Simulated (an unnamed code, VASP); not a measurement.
**Al (generalised stacking fault on (111) of Al): VASP beside the unnamed code**

Aim: how closely do two programs agree when they are given the same cell, functional and k mesh? The cell is taken from a series of runs on this material, whose earlier steps may have relaxed, scaled, displaced or heated it; both programs get it as it stands.

Method: plane waves, with VASP 6.6.1 beside it; PBE, in the unnamed code.

### Step 1. Set-up

The cell holds 192 atoms: 192 Al. Cell: a = 11.455 Å, b = 9.920 Å, c = 28.184 Å, α = 90.0°, β = 87.6°, γ = 90.0°. It derives from Al (fcc). As first built, before any earlier steps moved the atoms or strained the cell (in the runner's words): fcc Al (a = 4.05 A), cell with z along [111], 4 x 2 x 4 periods; the third cell vector is tilted by 0.000 of 1/2[1-10] and lengthened by 0.1 A, so the cell holds one fault; displaced by a Gaussian of 0.01 A. The structure's axis is c.

### Step 2. VASP: single point, PBE

With cell and atoms fixed, the geometry can't cause a difference; cores, projectors, grids and the points listed under the comparison can.

Lines of VASP's logs that name or quote its potential files are left out.

Contents of INCAR:

```
SYSTEM = Al
PREC = Accurate
ENCUT = 500
EDIFF = 1E-06
NELM = 120
ISMEAR = 1
SIGMA = 0.15
LREAL = Auto
ALGO = Normal
GGA = PE
NBANDS = 422
LORBIT = 11
LWAVE = .FALSE.
LCHARG = .FALSE.
ISIF = 2
LASPH = .TRUE.
GGA_COMPAT = .FALSE.
```

Contents of POSCAR:

```
Al
1.0
   11.4551300000      0.0000000000      0.0000000000
    0.0000000000      9.9204330000      0.0000000000
    1.1932810000      0.0000000000     28.1592230000
Al
192
Direct
    0.7708430000      0.7502000000      0.9962880000
    0.8665650000      0.9154100000      0.0825010000
    0.5206700000      0.7512630000      0.9959630000
    0.6157130000      0.9163160000      0.0825910000
    0.6462340000      0.5003130000      0.9957450000
    0.7409410000      0.6662810000      0.0824680000
    0.7322080000      0.8320490000      0.1658970000
    0.7729750000      0.2494640000      0.9961060000
    0.8681570000      0.4166520000      0.0825990000
    0.8562420000      0.5812470000      0.1655910000
    0.8487180000      0.7485720000      0.2487740000
    0.8422120000      0.9170020000      0.3313260000
    0.2710080000      0.7511510000      0.9958030000
    0.3653260000      0.9169210000      0.0825800000
    0.3960350000      0.4996220000      0.9968190000
    0.4912870000      0.6659520000      0.0826030000
    0.4819010000      0.8336410000      0.1658180000
    0.5239640000      0.2495390000      0.9960200000
    0.6148370000      0.4171640000      0.0832270000
    0.6061420000      0.5824800000      0.1661980000
    0.5998950000      0.7505280000      0.2484470000
    0.5899990000      0.9154110000      0.3324800000
    0.6454860000      0.9999740000      0.9953870000
    0.7417990000      0.1681510000      0.0832760000
    0.7332400000      0.3340680000      0.1658960000
    0.7244900000      0.5007720000      0.2489640000
    0.7143130000      0.6657770000      0.3316600000
    0.7062150000      0.8334680000      0.4151430000
    0.8567800000      0.0853880000      0.1648000000
    0.8500360000      0.2492420000      0.2485480000
[... 156 atom lines left out ...]
    0.1534880000      0.3325280000      0.9130680000
    0.2799060000      0.0840020000      0.9125580000
    0.9229710000      0.9981830000      0.7470780000
    0.9126230000      0.1675550000      0.8303920000
    0.9038760000      0.3330360000      0.9134770000
    0.0305070000      0.0824520000      0.9131240000
```

Contents of KPOINTS:

```
Automatic mesh
0
Gamma
2 2 1
0 0 0
```

Potentials, in the order of the species: Al (PBE family, release 64).

Command:

```sh
$ export OMP_NUM_THREADS=3
$ mpirun -np 1 vasp_std
```

What it wrote:

```text
[banner, memory and clock lines left out]
running    1 mpi-ranks, on    1 nodes
[...]
Offloading initialized ...    1 GPUs detected
[...]
LDA part: xc-table for (Slater+PW92), standard interpolation
 POSCAR, INCAR and KPOINTS ok, starting setup
[...]
entering main loop
       N       E                     dE             d eps       ncg     rms          rms(c)
DAV:   1     0.749732602680E+03    0.74973E+03   -0.19699E+05  3376   0.107E+03
DAV:   2    -0.631340887954E+03   -0.13811E+04   -0.12858E+04  3920   0.143E+02
DAV:   3    -0.719632184258E+03   -0.88291E+02   -0.83553E+02  4168   0.286E+01
DAV:   4    -0.721663431104E+03   -0.20312E+01   -0.20004E+01  3960   0.441E+00
[...]
DAV:  19    -0.717438377256E+03    0.26624E-05   -0.29441E-06  2960   0.323E-03    0.699E-03
DAV:  20    -0.717438375679E+03    0.15769E-05   -0.78624E-07  1968   0.123E-03    0.722E-03
DAV:  21    -0.717438375686E+03   -0.69426E-08   -0.11200E-07  1840   0.479E-04
   1 F= -.71743838E+03 E0= -.71741972E+03  d E =-.559696E-01
```

Parts of OUTCAR (step 2):

```text
  FREE ENERGIE OF THE ION-ELECTRON SYSTEM (eV)
  ---------------------------------------------------
  free  energy   TOTEN  =      -717.4383756864 eV

  energy  without entropy=     -717.3824060626  energy(sigma->0) =     -717.41971915
```

The run ends at a pressure of -0.22 GPa, with forces up to 0.73 eV/Å.

### Step 3. The unnamed code: single point, PBE

The unnamed code runs on its PAW soft_1 files.

The same cell, functional, mesh and smearing now go to the unnamed code, which takes its cutoff from its data sets.

Contents of input.yaml:

```yaml
crystal:
  lattice:
    - [11.45512985522207, 0.0, 0.0]
    - [0.0, 9.920433458271871, 0.0]
    - [1.193280877018483, 0.0, 28.159223082615814]
  atoms:
    - { symbol: Al, position: [0.7708427604194089, 0.7501997437864958, 0.9962876618439314] }
    - { symbol: Al, position: [0.8665649204057284, 0.9154104634302358, 0.08250109753744465] }
    - { symbol: Al, position: [0.5206699559117978, 0.7512631818435584, 0.9959631849661028] }
    - { symbol: Al, position: [0.6157130505761449, 0.9163155552086132, 0.08259098671423458] }
    - { symbol: Al, position: [0.6462335236143829, 0.5003134124825558, 0.9957446429425111] }
    - { symbol: Al, position: [0.7409407503599171, 0.6662814602762571, 0.08246758894260472] }
    - { symbol: Al, position: [0.7322082162995608, 0.8320489719731773, 0.16589734692827401] }
    - { symbol: Al, position: [0.7729746484841874, 0.2494640194998859, 0.9961056325604913] }
    - { symbol: Al, position: [0.8681573217101148, 0.4166522002074466, 0.08259862479961388] }
    - { symbol: Al, position: [0.8562421752740008, 0.5812472036760087, 0.1655906232040885] }
    - { symbol: Al, position: [0.8487175691617923, 0.7485724159936227, 0.24877354002182395] }
    - { symbol: Al, position: [0.8422123371619643, 0.9170020477814675, 0.33132644914382686] }
    - { symbol: Al, position: [0.27100773091480485, 0.7511507305925611, 0.9958029854129785] }
    - { symbol: Al, position: [0.3653261172248734, 0.9169213254264358, 0.082579913484871] }
    - { symbol: Al, position: [0.39603513201104984, 0.49962202744436135, 0.996819081093634] }
    - { symbol: Al, position: [0.49128659137235325, 0.6659516247603513, 0.08260304096576497] }
    - { symbol: Al, position: [0.4819013041185518, 0.8336411279047126, 0.16581808092838754] }
    - { symbol: Al, position: [0.5239638916056071, 0.24953865538570952, 0.9960203514231679] }
    - { symbol: Al, position: [0.6148372799955952, 0.4171639644850739, 0.0832271243308226] }
    - { symbol: Al, position: [0.6061422764597741, 0.5824799883872334, 0.16619845836632918] }
    - { symbol: Al, position: [0.5998953619836385, 0.7505284026278358, 0.2484473672721863] }
    - { symbol: Al, position: [0.5899993745382577, 0.9154108681392732, 0.33247960122414066] }
    - { symbol: Al, position: [0.64548611062081, 0.9999741496641773, 0.9953865459581921] }
    - { symbol: Al, position: [0.7417987923428401, 0.16815094401228237, 0.08327620009738303] }
    - { symbol: Al, position: [0.7332401365251189, 0.3340678935300996, 0.1658956400178896] }
    - { symbol: Al, position: [0.7244901335840425, 0.5007719101511976, 0.24896399169678693] }
    - { symbol: Al, position: [0.7143134768659368, 0.6657765508642419, 0.3316596737367058] }
    - { symbol: Al, position: [0.7062154439921572, 0.8334675604531229, 0.4151427300837056] }
    - { symbol: Al, position: [0.8567798657654545, 0.08538793992522274, 0.1648004016858017] }
    - { symbol: Al, position: [0.8500355832998966, 0.2492417245811925, 0.24854806165269963] }
    - { symbol: Al, position: [0.8399248827499383, 0.417689163261955, 0.3313391630629257] }
    - { symbol: Al, position: [0.8317420165435258, 0.582144393108611, 0.41446141405437464] }
    - { symbol: Al, position: [0.8237158799352085, 0.7487385401766413, 0.49822574328197355] }
    - { symbol: Al, position: [0.813231108842199, 0.9166471636613669, 0.5806023209876058] }
    - { symbol: Al, position: [0.022002992978831848, 0.7497557637376712, 0.995733500593801] }
    - { symbol: Al, position: [0.11738108718712179, 0.9166733976832467, 0.08181537346856865] }
    - { symbol: Al, position: [0.1462005827714638, 0.5003150616452484, 0.9958719429189948] }
    - { symbol: Al, position: [0.24137736892642303, 0.6665681980718808, 0.08241306985618088] }
    - { symbol: Al, position: [0.23265437025589994, 0.8353206598123242, 0.16651368026928975] }
    - { symbol: Al, position: [0.2716057352557152, 0.2517104080494573, 0.9957828200745769] }
    - { symbol: Al, position: [0.3680170774182582, 0.4175953075709676, 0.08250810531257363] }
    - { symbol: Al, position: [0.3592777193091489, 0.5826212753798478, 0.1655306770345633] }
    - { symbol: Al, position: [0.34897692906385347, 0.7519760086530091, 0.24789077488371836] }
    - { symbol: Al, position: [0.3406285919244981, 0.9170697658114447, 0.33169954770925997] }
    - { symbol: Al, position: [0.39722587445171137, 0.9994111639966078, 0.9960158052630179] }
    - { symbol: Al, position: [0.49275650402708354, 0.1676507152012883, 0.08284697191633658] }
    - { symbol: Al, position: [0.4823789960127034, 0.3346558002522291, 0.16537458572012137] }
    - { symbol: Al, position: [0.47485786002798575, 0.5006958460038912, 0.2487772431963417] }
    - { symbol: Al, position: [0.4661761828937765, 0.6660865551375877, 0.33132079750701954] }
    - { symbol: Al, position: [0.4582159431628808, 0.8332276479152453, 0.4150380356324242] }
    - { symbol: Al, position: [0.6080703170565751, 0.0843967075925788, 0.16588065333152005] }
[... 39 lines left out ...]
    - { symbol: Al, position: [0.4634159776303714, 0.167112513497293, 0.3322052891964548] }
    - { symbol: Al, position: [0.45736850049742206, 0.3331278410924338, 0.4146371215126705] }
    - { symbol: Al, position: [0.4473602049059155, 0.4997486345224521, 0.49840481193591235] }
    - { symbol: Al, position: [0.4398885651135284, 0.6683040132220083, 0.5810687351567927] }
    - { symbol: Al, position: [0.43039956235591825, 0.8336390005839989, 0.6640403813100662] }
    - { symbol: Al, position: [0.5828956270573553, 0.08385481628841457, 0.41466008031875945] }
    - { symbol: Al, position: [0.5733645071497911, 0.24880530864177638, 0.4976961090677585] }
    - { symbol: Al, position: [0.561826917533645, 0.41565977966199374, 0.5810932354184234] }
    - { symbol: Al, position: [0.5551814487118036, 0.5810136469211985, 0.6647232685584524] }
    - { symbol: Al, position: [0.5459393854800298, 0.7509156643135061, 0.7467875594260471] }
    - { symbol: Al, position: [0.5392367308284747, 0.9173605166575913, 0.8298640614680325] }
    - { symbol: Al, position: [0.697062357402111, 0.9987016251100449, 0.497555301468695] }
    - { symbol: Al, position: [0.6889418059568774, 0.1665722396557048, 0.5809036028191541] }
    - { symbol: Al, position: [0.6794306108161248, 0.33315455618528916, 0.6640334842327299] }
    - { symbol: Al, position: [0.671592820436315, 0.5009309465855679, 0.7473358614229375] }
    - { symbol: Al, position: [0.6627529088264479, 0.6679435826008203, 0.8296900995268026] }
    - { symbol: Al, position: [0.6542564462852353, 0.835394963017968, 0.9128147216577094] }
    - { symbol: Al, position: [0.8054638595801639, 0.08292452900613125, 0.6638387384117844] }
    - { symbol: Al, position: [0.7963351101060402, 0.2514253862844553, 0.746365809461395] }
    - { symbol: Al, position: [0.7897121267158268, 0.4168543492866095, 0.8298870388449593] }
    - { symbol: Al, position: [0.7793910655602438, 0.5821313331434886, 0.9125825965686047] }
    - { symbol: Al, position: [0.8971396651317772, 0.9994658847022861, 0.9960799454641373] }
    - { symbol: Al, position: [0.9925593549119015, 0.1672244108991016, 0.08263087001338128] }
    - { symbol: Al, position: [0.9823711566642286, 0.3334777090481978, 0.16566907203662332] }
    - { symbol: Al, position: [0.9746467599095737, 0.4996038336353023, 0.24876777917057086] }
    - { symbol: Al, position: [0.9636505941510395, 0.6658809403286712, 0.3323816050741144] }
    - { symbol: Al, position: [0.9567394126062815, 0.8319481066134804, 0.4147344931255234] }
    - { symbol: Al, position: [0.10811679895383582, 0.08364310835421457, 0.1657019049367322] }
    - { symbol: Al, position: [0.09959042336534904, 0.25109678100594673, 0.24822021687986365] }
    - { symbol: Al, position: [0.09046589191271531, 0.41642081756547966, 0.3312208999843904] }
    - { symbol: Al, position: [0.08200252353984756, 0.5813549703138928, 0.4141095008081917] }
    - { symbol: Al, position: [0.07390132854026407, 0.7505863619580158, 0.4977329438374312] }
    - { symbol: Al, position: [0.0649686527904908, 0.9175381385441697, 0.5810040682559989] }
    - { symbol: Al, position: [0.22377238122721882, 0.9977799187228225, 0.24828416503056772] }
    - { symbol: Al, position: [0.21679641534637903, 0.16737199044975856, 0.3322546878304869] }
    - { symbol: Al, position: [0.20399880671724768, 0.3345298100016538, 0.41517064493557915] }
    - { symbol: Al, position: [0.19838347880076118, 0.5006566429360367, 0.4982812525474433] }
    - { symbol: Al, position: [0.18964200506960655, 0.6671157828799764, 0.5806508412835113] }
    - { symbol: Al, position: [0.18218144077606005, 0.8314986303693751, 0.6639964040379107] }
    - { symbol: Al, position: [0.3310265654300765, 0.08327266515855762, 0.41432720511100574] }
    - { symbol: Al, position: [0.32303537341104993, 0.2510086376341072, 0.49823062205510915] }
    - { symbol: Al, position: [0.3156581043388206, 0.4158471390623138, 0.5814273629053136] }
    - { symbol: Al, position: [0.3045459235512704, 0.5844267315071267, 0.6643513568861348] }
    - { symbol: Al, position: [0.29765787329773724, 0.7505546632590174, 0.7474039063694548] }
    - { symbol: Al, position: [0.2889063258278075, 0.9182580473431167, 0.8298763022470569] }
    - { symbol: Al, position: [0.4489283130350831, 0.00038860603631153017, 0.49787911999561674] }
    - { symbol: Al, position: [0.4411574096753705, 0.16549280508180683, 0.5804207942152607] }
    - { symbol: Al, position: [0.43186220374087547, 0.3339159965083501, 0.6640191533397862] }
    - { symbol: Al, position: [0.42209387782785146, 0.49972816709709705, 0.7475500315651474] }
    - { symbol: Al, position: [0.41241829559904963, 0.6651338505189023, 0.8299675989804156] }
    - { symbol: Al, position: [0.40543607649128993, 0.8322663388703658, 0.9126378136519008] }
    - { symbol: Al, position: [0.556543651201437, 0.08318169076504303, 0.6644939490356898] }
    - { symbol: Al, position: [0.5469854764048648, 0.2510192235983424, 0.7463162026557175] }
    - { symbol: Al, position: [0.5395788875877824, 0.4166504541522139, 0.8297567354933438] }
    - { symbol: Al, position: [0.5312797790685294, 0.5827614924761496, 0.9126692726311602] }
    - { symbol: Al, position: [0.6728286366162299, 0.9995391809761884, 0.7472571304804896] }
    - { symbol: Al, position: [0.6624608285765285, 0.16753007180064175, 0.829569472285718] }
    - { symbol: Al, position: [0.6544052839396367, 0.33409621814066576, 0.9138299346290658] }
    - { symbol: Al, position: [0.7801377421331948, 0.0819049737339967, 0.9136940865468913] }
    - { symbol: Al, position: [0.9745298055836021, 0.0006955361561861337, 0.2486252097709019] }
    - { symbol: Al, position: [0.9648323665763499, 0.16640680436181854, 0.33190950578529155] }
    - { symbol: Al, position: [0.955522138403041, 0.33257971723647267, 0.41438995432974846] }
    - { symbol: Al, position: [0.9483846158560113, 0.5000276432418479, 0.49746417859222297] }
    - { symbol: Al, position: [0.9382180349335377, 0.6663497043871773, 0.5811767035487406] }
    - { symbol: Al, position: [0.9290622932466831, 0.8333345708930481, 0.6639166201224928] }
    - { symbol: Al, position: [0.08187168005784079, 0.08411765186052719, 0.41451237429737864] }
    - { symbol: Al, position: [0.07327083411957927, 0.24950119468978266, 0.4981074689135447] }
    - { symbol: Al, position: [0.06498739871465144, 0.4173173070730778, 0.580778960692226] }
    - { symbol: Al, position: [0.05618757243222448, 0.5821524242516976, 0.6639860746055665] }
    - { symbol: Al, position: [0.0474077487444585, 0.7498463355758791, 0.7468943480778784] }
    - { symbol: Al, position: [0.038296156009117704, 0.916303043668455, 0.8302469951285596] }
    - { symbol: Al, position: [0.19986464407623425, 0.9997119176648013, 0.4980941669752644] }
    - { symbol: Al, position: [0.1901816815993141, 0.16790665696982748, 0.5812032731645056] }
    - { symbol: Al, position: [0.18008998351298852, 0.33270571232370544, 0.6634840570069724] }
    - { symbol: Al, position: [0.17071382421058245, 0.5005328987413524, 0.7465407623950462] }
    - { symbol: Al, position: [0.16413957034396842, 0.6682889335262215, 0.8299348669750393] }
    - { symbol: Al, position: [0.15440081478668707, 0.8324094369580495, 0.9132037432098027] }
    - { symbol: Al, position: [0.30559771793981844, 0.0837103269875624, 0.6638621553664272] }
    - { symbol: Al, position: [0.29790520037566554, 0.25054265937806636, 0.7470424558986796] }
    - { symbol: Al, position: [0.2895823910546255, 0.4177310331078215, 0.8299617262935087] }
    - { symbol: Al, position: [0.27975137758579477, 0.583996771373046, 0.9135750732160082] }
    - { symbol: Al, position: [0.4224285878421405, 0.0013733754578072912, 0.7470900699135212] }
    - { symbol: Al, position: [0.41334749366843976, 0.16691654040208856, 0.8292885541926234] }
    - { symbol: Al, position: [0.4048365601363286, 0.33389822871250674, 0.9120878836065193] }
    - { symbol: Al, position: [0.5299352510712066, 0.0838172244937945, 0.9134142982866531] }
    - { symbol: Al, position: [0.9488180333456819, 0.9998149383401747, 0.4980695532506224] }
    - { symbol: Al, position: [0.9399470548148005, 0.16847315757595285, 0.5808808272057361] }
    - { symbol: Al, position: [0.9301619260261075, 0.3339130779627295, 0.663941704119686] }
    - { symbol: Al, position: [0.9218452178875547, 0.49992198786500947, 0.7465447141192654] }
    - { symbol: Al, position: [0.9123158086671321, 0.665195289344772, 0.8296659909212619] }
    - { symbol: Al, position: [0.9047627309242908, 0.8338595514860514, 0.913311858116829] }
    - { symbol: Al, position: [0.054970662135839336, 0.08313467290937028, 0.6639236309459391] }
    - { symbol: Al, position: [0.04652345367214987, 0.24997106919054773, 0.7471980491928818] }
    - { symbol: Al, position: [0.040729964572002085, 0.4181269726413321, 0.8295746351135012] }
    - { symbol: Al, position: [0.030971383551913284, 0.5826090522878369, 0.9129454932984472] }
    - { symbol: Al, position: [0.17211318863766398, 0.00011969533875037667, 0.7467247426700024] }
    - { symbol: Al, position: [0.16357969653023985, 0.16604912333769067, 0.8302893198131738] }
    - { symbol: Al, position: [0.153487731114465, 0.33252759316520125, 0.9130684281853746] }
    - { symbol: Al, position: [0.2799056023518702, 0.08400233306603659, 0.9125579944187414] }
    - { symbol: Al, position: [0.9229705591202861, 0.9981834412898546, 0.7470783944555001] }
    - { symbol: Al, position: [0.9126233240989934, 0.16755508309298545, 0.830392406559322] }
    - { symbol: Al, position: [0.9038758415998368, 0.33303561485256067, 0.9134774389329139] }
    - { symbol: Al, position: [0.03050694968402505, 0.08245201663249642, 0.9131238994294298] }
kpoints:
  mp_grid:
    grid: [2, 2, 1]
hamiltonian:
  xc: pbe
  pseudopotentials:
    kind: paw
    xc_functional: pbe
    paw:
      folder: "./paw"
scf:
  occupations:
    method: methfessel_paxton
    width: 0.15
output:
  forces: true
  stress: true
  eigenvalues: true
```

Command:

```sh
$ python series.py
```

This run, without the script's others, took 3 min on 4 threads of Arm Neoverse V1, shared host.

### Step 4. Comparison

Known differences besides the potentials themselves: the unnamed code takes its cutoff from its data sets, VASP runs at 500 eV. Total energies have different zeros and are not compared.

Compared:

```
      quantity  unnamed  VASP  difference
pressure (GPa)   -0.20  -0.22       +0.02
```

Forces on 10 of the 192 atoms, those with the largest forces and the largest differences (eV/Å; atoms numbered as in POSCAR):

```
 atom        unnamed x, y, z           VASP x, y, z
  Al1   0.106, 0.280, -0.511   0.106, 0.280, -0.514
 Al15   0.133, 0.342, -0.620   0.133, 0.342, -0.626
 Al20   0.080, 0.089, -0.057   0.079, 0.095, -0.053
 Al36  -0.145, -0.345, 0.635  -0.145, -0.343, 0.633
 Al41  -0.199, -0.365, 0.529  -0.197, -0.363, 0.526
 Al62  -0.082, -0.033, 0.069  -0.082, -0.032, 0.062
 Al69   0.123, 0.351, -0.464   0.122, 0.352, -0.466
 Al72   0.187, 0.316, -0.472   0.187, 0.313, -0.474
 Al77   0.150, 0.361, -0.607   0.149, 0.360, -0.607
Al119  -0.022, -0.028, 0.045  -0.027, -0.030, 0.049
```

The forces differ by 2.0 meV/Å r.m.s., which is 1.5 % of the r.m.s. force of 0.135 eV/Å (both taken over all components).

### Step 5. Results

| Property | Result |
| --- | --- |
| r.m.s. force difference (single point, PBE) | 2.0 meV/Å |

What this shows: The r.m.s. force difference is 2.0 meV/Å (single point, PBE), within the 12 meV/Å picked in this series as the mark of a large difference. Such differences can come from data sets, numerical settings and the points named under the comparisons, not from the functional's error against experiment.

[Lines on the potential files, build, host, timing and source positions are cut from VASP's logs without a mark.]

[Logs are printed without paths, hosts, clocks, repeated set-up lines and the standing remarks that a program may print on its own settings, such as how far it seeks lower states.]

[Hosts, paths, dates, database ids (printed as entryN), source tags and the programs' standing remarks are cut or masked in the printed files.]

[VASP runs that did not converge can be left out without a line of their own.]
